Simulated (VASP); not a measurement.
Computed with PBE GGA, VASP's PBE PAW potentials (set 64) (plane waves; VASP).

VASP input:

POSCAR:
```
WSe2
1
    1.6345932253    -2.8311978231    -0.0000000000
    1.6345932253     2.8311978231    -0.0000000000
   -0.0000000000     0.0000000000    12.6609466831
W Se
2 4
Direct
  0.3333330000   0.6666670000   0.2500000000
  0.6666670000   0.3333330000   0.7500000000
  0.3333330000   0.6666670000   0.8833748882
  0.6666670000   0.3333330000   0.3833748882
  0.6666670000   0.3333330000   0.1166251118
  0.3333330000   0.6666670000   0.6166251118
```

KPOINTS:
```
Automatic mesh
0
Gamma
  8 8 2
```

### INCAR
```
SYSTEM = WSe2
PREC = Accurate
ENCUT = 500
EDIFF = 1E-6
NELM = 100
ALGO = Normal
LREAL = .FALSE.
LASPH = .TRUE.
ISMEAR = 0
SIGMA = 0.05
GGA = PE
LMAXMIX = 6
LWAVE = .FALSE.
LCHARG = .FALSE.
IBRION = 2
ISIF = 3
NSW = 40
EDIFFG = -0.02
PSTRESS = 50
```

POTCAR, in this order: W_sv Se (PBE.64 set). Program: vasp_std.

Without a dispersion term in the relaxation, distances and binding between the weakly bound layers, chains or molecules are unreliable, and so is what depends on them.

Estimate the energy per atom (σ→0), without the pressure–volume term.

```yaml
energy per atom (σ→0): -7.170 eV/atom
```

File OSZICAR:
```
...
DAV:   8    -0.430213056404E+02    0.17387E+00   -0.78504E-01  1626   0.488E+00    0.120E+00
DAV:   9    -0.430240969430E+02   -0.27913E-02   -0.64546E-02  1547   0.128E+00    0.813E-01
DAV:  10    -0.430225921301E+02    0.15048E-02   -0.19655E-02  1594   0.902E-01    0.187E-01
DAV:  11    -0.430225018764E+02    0.90254E-04   -0.25750E-03  1553   0.318E-01    0.162E-01
DAV:  12    -0.430224769589E+02    0.24918E-04   -0.99718E-05  1567   0.571E-02    0.994E-02
DAV:  13    -0.430224686569E+02    0.83020E-05   -0.13149E-04  1562   0.644E-02    0.440E-03
DAV:  14    -0.430224689140E+02   -0.25716E-06   -0.40377E-06  1282   0.130E-02
   1 F= -.39365380E+02 E0= -.39365380E+02  d E =-.393654E+02
```

The compound is WSe2 in the 2H layered structure. It was relaxed first under an external pressure of 5 GPa. With PSTRESS set, F and E0 in the last line of OSZICAR are enthalpies, which include the pressure–volume term; the energy per atom comes from the electronic steps' total energy, without that term.
